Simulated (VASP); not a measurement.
# Mg₆BSi, self-consistent run: which settings are enough?

Mg₆BSi, P1 (no. 1), 32 atoms in the cell. PBE; PAW potentials Si, Mg, B (PBE set). VASP 6.6.1.

Wanted: energy within 2 meV/atom; forces within 0.01 eV/Å.

What the run is for: forces in a large cell; Cell repeated: 2 × 2 × 1.

Caution: the series after EDIFF ran at its loose choice, so their scatter is partly unfinished convergence.

POSCAR:
```
Mg6SiB
1.0
    7.9514160000      0.0000000000      0.0000000000
    0.0000000000      7.7833400000      9.8760140000
    0.0000000000     -3.8916700000      4.9380070000
Si Mg B
4 24 4
Direct
   -0.0104510000      0.4699020000      0.9461320000
    0.0015550000      0.9732090000      0.9426900000
    0.4974080000      0.4750360000      0.9340050000
    0.5014830000      0.9731180000      0.9497800000
    0.2491290000      0.0702500000      0.1398510000
    0.2540860000      0.5716050000      0.1301910000
    0.7491560000      0.0697710000      0.1431030000
    0.7527670000      0.5694940000      0.1294060000
    0.2458900000      0.0510550000      0.6634350000
    0.2550370000      0.5487010000      0.6659460000
    0.7508260000      0.0525140000      0.6687080000
    0.7523040000      0.5479900000      0.6624270000
    0.2452260000      0.3290820000      0.0959350000
    0.2539890000      0.8320660000      0.0979470000
    0.7506480000      0.3315680000      0.0946970000
[... 4 lines left out ...]
    0.5061040000      0.6848010000      0.3697230000
    0.0020080000      0.2200640000      0.8125600000
   -0.0005180000      0.7183360000      0.8142320000
    0.5071060000      0.2227930000      0.8131970000
    0.5042020000      0.7234720000      0.8045080000
   -0.0020400000      0.4092460000      0.4438770000
    0.0055870000      0.9085660000      0.4468590000
    0.4986780000      0.4042770000      0.4458820000
    0.5037030000      0.9082500000      0.4417760000
    0.2549350000      0.2528310000      0.5220270000
    0.2495980000      0.7588930000      0.5201490000
    0.7478450000      0.2602630000      0.5162270000
    0.7500810000      0.7574060000      0.5258150000
```

The series start from Plane-wave cutoff (eV): 370; Projection operators (LREAL): Auto, ROPT -0.00025; Precision mode (PREC): Normal; Electronic threshold (eV): 1e-5; Parallel layout: defaults; Bands a block (NSIM): NSIM=4. Each series keeps the choices made before it, and each single choice may use up half of a tolerance.

## Plane-wave cutoff (eV)

| Plane-wave cutoff (eV) | Energy less reference (meV/atom) | Forces, largest deviation (eV/Å) | SCF iterations | Time (s) |
|---|---|---|---|---|
| 290 | 2.3 | 0.005 | 15 | 14 |
| 320 | 0.9 | 0.004 | 15 | 14 |
| 370 | -0.1 | 0.003 | 15 | 22 |
| 420 | 0.0 | 0.004 | 15 | 17 |
| 510 (reference) | 0.0 | 0.000 | 15 | 24 |

Chosen: 320, the loosest value from which every tighter one stays within half of the tolerance.

## Projection operators (LREAL)

| Projection operators (LREAL) | Energy less reference (meV/atom) | Forces, largest deviation (eV/Å) | SCF iterations |
|---|---|---|---|
| Auto, ROPT -0.005 | 0.9 | 0.044 | 15 |
| Auto, ROPT -0.002 | 2.0 | 0.042 | 15 |
| Auto, ROPT -0.001 | 0.0 | 0.030 | 15 |
| Auto, ROPT -0.0005 | -0.3 | 0.015 | 15 |
| Auto, ROPT -0.00025 | -0.1 | 0.002 | 15 |
| Auto, ROPT -0.0001 | -0.1 | 0.001 | 15 |
| False (reference) | 0.0 | 0.000 | 15 |

Chosen: Auto, ROPT -0.00025.

## Precision mode (PREC)

| Precision mode (PREC) | Energy less reference (meV/atom) | Forces, largest deviation (eV/Å) | SCF iterations |
|---|---|---|---|
| SingleN | 0.2 | 0.023 | 15 |
| Normal | 0.0 | 0.002 | 15 |
| Accurate (reference) | 0.0 | 0.000 | 15 |

Chosen: Normal.

## Electronic threshold (eV)

| Electronic threshold (eV) | Energy less reference (meV/atom) | Forces, largest deviation (eV/Å) | SCF iterations |
|---|---|---|---|
| 0.001 | 0.0 | 0.004 | 12 |
| 0.0001 | 0.0 | 0.005 | 13 |
| 1e-5 | 0.0 | 0.000 | 15 |
| 1e-6 | 0.0 | 0.000 | 16 |
| 1e-7 (reference) | 0.0 | 0.000 | 17 |

Chosen: 0.001.

## Parallel layout

| Parallel layout | Energy less reference (meV/atom) | Forces, largest deviation (eV/Å) | SCF iterations | Time (s) |
|---|---|---|---|---|
| defaults | 0.0 | 0.000 | 12 | 23 |
| NCORE=2 | 0.0 | 0.000 | 12 | 26 |
| NCORE=4 | 0.0 | 0.000 | 12 | 26 |
| NCORE=8 | 0.0 | 0.000 | 12 | 28 |
| KPAR=2 | 0.0 | 0.000 | 12 | 22 |
| KPAR=2 NCORE=2 | 0.0 | 0.000 | 12 | 25 |
| KPAR=4 | 0.0 | 0.000 | 12 | 23 |
| KPAR=4 NCORE=2 | 0.0 | 0.000 | 12 | 23 |
| NPAR=2 | 0.0 | 0.000 | 12 | 21 |

Chosen: defaults; no other choice that stays within half of the tolerance saves 30 % of the time.

## Bands a block (NSIM)

| Bands a block (NSIM) | Energy less reference (meV/atom) | Forces, largest deviation (eV/Å) | SCF iterations | Time (s) |
|---|---|---|---|---|
| NSIM=4 | 0.0 | 0.000 | 12 | 23 |
| NSIM=1 | 0.0 | 0.000 | 12 | 25 |
| NSIM=2 | 0.0 | 0.000 | 12 | 23 |
| NSIM=8 | 0.0 | 0.002 | 12 | 19 |
| NSIM=16 | 0.0 | 0.004 | 12 | 22 |

Chosen: NSIM=4.

## All choices together

| Input | Energy less reference (meV/atom) | Forces, largest deviation (eV/Å) |
|---|---|---|
| the program's defaults (naive) | 0.9 | 0.019 |
| chosen settings | 0.7 | 0.005 |
| reference settings throughout | 0.0 | 0.000 |

The tolerance is met.

## The input

INCAR:
```
SYSTEM = Mg6SiB
  ALGO = Normal
  EDIFF = 0.001
  ENCUT = 320
  GGA = PE
  GGA_COMPAT = .FALSE.
  ISIF = 2
  ISMEAR = 1
  ISYM = 0
  LASPH = .TRUE.
  LCHARG = .FALSE.
  LREAL = Auto
  LWAVE = .FALSE.
  NELM = 120
  NSIM = 4
  PREC = Normal
  ROPT = -0.00025 -0.00025 -0.00025
  SIGMA = 0.1
```

KPOINTS:
```
k-points
0
Gamma
  2 2 3
```

Commands:
```
cat potpaw_PBE.64/Si/POTCAR potpaw_PBE.64/Mg/POTCAR potpaw_PBE.64/B/POTCAR > POTCAR
mpirun -np 8 vasp_std > vasp.out
```

Limits: Only the k mesh 2 × 2 × 3 was run, so its error is untested.

The chosen input took VASP 6.6.1 23 s on 8 cores (Intel Xeon Platinum 8488C (Sapphire Rapids)), a shared host.

## An input that fails: Gamma-only program on a mesh of k points

VASP's message: You are using the Gamma-point-only version with more than one k-point or some other non-Gamma k-point.

k mesh: 2 × 2 × 3 becomes 2 × 2 × 2.

Changes against the starting input:
```
- NELM = 120
+ NELM = 71
- vasp_std
+ vasp_gam
(KPOINTS)
-k-points
+Automatic mesh
-  2 2 3
+  2 2 2
+  0 0 0
```
